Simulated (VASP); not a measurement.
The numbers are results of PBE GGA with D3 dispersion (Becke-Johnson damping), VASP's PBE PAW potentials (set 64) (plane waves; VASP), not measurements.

VASP input:

POSCAR:
```
AlN
1
   -0.0000000000     2.1851817746     2.1851817746
    2.1851817746     0.0000000000     2.1851817746
    2.1851817746     2.1851817746    -0.0000000000
Al N
1 1
Direct
  0.0000000000   0.0000000000   0.0000000000
  0.2500000000   0.2500000000   0.2500000000
```

INCAR:
```
SYSTEM = AlN
PREC = Accurate; ENCUT = 520; LREAL = .False.
LASPH = .True.; ICHARG = 11
EDIFF = 1E-7; NELM = 100; ALGO = Normal
ISMEAR = 0; SIGMA = 0.05
GGA = PE; IVDW = 12
LWAVE = .False.; LCHARG = .False.; LORBIT = 11
```

File KPOINTS:
```
k-points along high-symmetry lines
15
Line-mode
Reciprocal
  0.000000   0.000000   0.000000 ! GAMMA
 -0.500000  -0.500000   0.000000 ! X

 -0.500000  -0.500000   0.000000 ! X
 -0.375000  -0.375000   0.250000 ! U

 -0.375000  -0.000000   0.375000 ! K
  0.000000   0.000000   0.000000 ! GAMMA

  0.000000   0.000000   0.000000 ! GAMMA
 -0.000000  -0.000000   0.500000 ! L

 -0.000000  -0.000000   0.500000 ! L
 -0.500000  -0.250000   0.250000 ! W

 -0.500000  -0.250000   0.250000 ! W
 -0.500000  -0.500000   0.000000 ! X
```

POTCAR, in this order: Al N (PBE.64 set). Program: vasp_std. Read from the step before: CHGCAR.

The run wrote:

File OSZICAR:
```
       N       E                     dE             d eps       ncg     rms          rms(c)
DAV:   1     0.118921523331E+02    0.11892E+02   -0.39163E+03  1488   0.819E+02
DAV:   2    -0.133801228833E+02   -0.25272E+02   -0.23711E+02  2016   0.129E+02
DAV:   3    -0.138217314950E+02   -0.44161E+00   -0.44161E+00  1680   0.228E+01
DAV:   4    -0.138233804381E+02   -0.16489E-02   -0.16489E-02  2192   0.127E+00
DAV:   5    -0.138233842838E+02   -0.38456E-05   -0.38456E-05  1680   0.468E-02
DAV:   6    -0.138233843331E+02   -0.49319E-07   -0.49319E-07  2152   0.400E-03
   1 F= -.14361868E+02 E0= -.14361868E+02  d E =-.451842E-15
```

OUTCAR:
```
 val. band max:        5.9543685749   @ k =  -0.0268   0.0000   0.0268

 cond. band min:       9.2715794948   @ k =  -0.5000  -0.5000   0.0000



 k-point     1 :       0.0000    0.0000    0.0000
  band No.  band energies     occupation
      1      -9.0168      2.00000
      2       5.9544      2.00000
      3       5.9544      2.00000
      4       5.9544      2.00000
      5      10.1360      0.00000
      6      18.4988      0.00000
      7      18.4988      0.00000
      8      18.4988      0.00000

 k-point     2 :      -0.0357   -0.0357    0.0000
  band No.  band energies     occupation
      1      -8.9917      2.00000
      2       5.8320      2.00000
      3       5.9268      2.00000
      4       5.9268      2.00000
      5      10.2701      0.00000
      6      18.4103      0.00000
      7      18.5360      0.00000
      8      18.5360      0.00000

 k-point     3 :      -0.0714   -0.0714    0.0000
  band No.  band energies     occupation
      1      -8.9169      2.00000
      2       5.5084      2.00000
      3       5.8465      2.00000
      4       5.8465      2.00000
      5      10.6229      0.00000
      6      18.1631      0.00000
      7      18.6449      0.00000
      8      18.6449      0.00000

 k-point     4 :      -0.1071   -0.1071    0.0000
  band No.  band energies     occupation
      1      -8.7939      2.00000
      2       5.0659      2.00000
      3       5.7205      2.00000
      4       5.7205      2.00000
      5      11.0915      0.00000
      6      17.8026      0.00000
      7      18.8188      0.00000
      8      18.8189      0.00000

 k-point     5 :      -0.1429   -0.1429    0.0000
  band No.  band energies     occupation
      1      -8.6253      2.00000
      2       4.5696      2.00000
      3       5.5589      2.00000
      4       5.5589      2.00000
      5      11.5691      0.00000
      6      17.3839      0.00000
      7      19.0482      0.00000
      8      19.0483      0.00000
...
```

The density is held fixed in this step, so its total energy and stress have no physical meaning.

The compound is AlN in the zinc blende structure, a metastable form; wurtzite is the usual one. It was relaxed first. Its valence band maximum lies at Γ (5.9544 eV, k-point 1); the k printed beside "val. band max" is wrongly that of the neighbouring point on the path from K to Γ.
